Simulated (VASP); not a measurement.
Calculation: PBEsol GGA, VASP's PBE PAW potentials (set 64) (plane waves; VASP).

Gaps are without spin-orbit coupling.

**Question.** Order these relaxed crystals by band gap, smallest first: LiI, Fm-3m (225); GeO2, P4_2/mnm (136); CaF2, Fm-3m (225); CsI, Pm-3m (221).

**Answer.** GeO2, P4_2/mnm (136) (1.57 eV), CsI, Pm-3m (221) (3.81 eV), LiI, Fm-3m (225) (4.31 eV), CaF2, Fm-3m (225) (7.20 eV)
